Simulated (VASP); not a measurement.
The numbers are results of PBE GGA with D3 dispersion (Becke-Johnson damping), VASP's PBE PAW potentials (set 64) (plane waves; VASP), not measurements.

VASP ran on this input.

INCAR:
```
# general
SYSTEM   =  K atom
PREC     =  Normal
ENCUT    =  520
LREAL    =  .False.   # projection in real space or not
LASPH    =  .True.   # aspherical one-centre terms
ISYM     =  0

# electronic loop
EDIFF    =  1E-6
NELM     =  200   # most electronic steps
ALGO     =  All   # all-band CG

# smearing
ISMEAR   =  0
SIGMA    =  0.01   # width (eV)

# functional
GGA      =  PE   # PBE
IVDW     =  12   # D3, Becke-Johnson

# spin
ISPIN    =  2
MAGMOM   =  1
NUPDOWN  =  1

# output
LWAVE    =  .False.
LCHARG   =  .False.
LORBIT   =  10
```

POSCAR:
```
K atom
1
   12.0000000000     0.0000000000     0.0000000000
    0.0000000000    12.5000000000     0.0000000000
    0.0000000000     0.0000000000    13.0000000000
K
1
Direct
  0.0000000000   0.0000000000   0.0000000000
```

**KPOINTS**
```
Automatic
0
gamma
 1 1 1
0 0 0
```

POTCAR, in this order: K_sv (PBE.64 set). Program: vasp_gam. Read from the step before: WAVECAR.

Output

OSZICAR:
```
       N       E                     dE             d eps       ncg     rms           ort
SDA:   1    -0.189245254255E+00   -0.18925E+00    0.00000E+00     9   0.106E-07   0.000E+00
SDA:   2    -0.189245258530E+00   -0.42745E-08   -0.42993E-08     9   0.546E-08  -0.303E-08
   1 F= -.19315665E+00 E0= -.19315665E+00  d E =-.225895E-33  mag=     1.0000
```

**OUTCAR**
```
------------------------ aborting loop because EDIFF is reached ----------------------------------------
 Edisp (eV)   -0.00391
  FORCE on cell =-STRESS in cart. coord.  units (eV):
  Direction    XX          YY          ZZ          XY          YZ          ZX
  --------------------------------------------------------------------------------------
  Total      -0.07084    -0.05278    -0.03991    -0.00000     0.00000    -0.00000
  in kB      -0.05820    -0.04337    -0.03279    -0.00000     0.00000    -0.00000
  external pressure =       -0.04 kB  Pullay stress =        0.00 kB
  volume of cell :     1950.00
      direct lattice vectors                 reciprocal lattice vectors
    12.000000000  0.000000000  0.000000000     0.083333333  0.000000000  0.000000000
     0.000000000 12.500000000  0.000000000     0.000000000  0.080000000  0.000000000
     0.000000000  0.000000000 13.000000000     0.000000000  0.000000000  0.076923077
 POSITION                                       TOTAL-FORCE (eV/Angst)
 -----------------------------------------------------------------------------------
      0.00000      0.00000      0.00000        -0.000000      0.000000      0.000000
 -----------------------------------------------------------------------------------
    total drift:                               -0.000000      0.000000      0.000000
  FREE ENERGIE OF THE ION-ELECTRON SYSTEM (eV)
  ---------------------------------------------------
  free  energy   TOTEN  =        -0.1931566505 eV

  energy  without entropy=       -0.1931566505  energy(sigma->0) =       -0.19315665

 total charge

# of ion       s       p       d       tot
------------------------------------------
    1        1.989   5.537   0.000   7.526

 magnetization (x)

# of ion       s       p       d       tot
------------------------------------------
    1        0.045  -0.009   0.000   0.036
```
(Selected blocks of OUTCAR.)

The atom is in its 4s¹ doublet ground state.

The cell is a free atom in a box. The dispersion energy (Edisp) comes only from the atom's periodic images; a truly isolated atom has none.
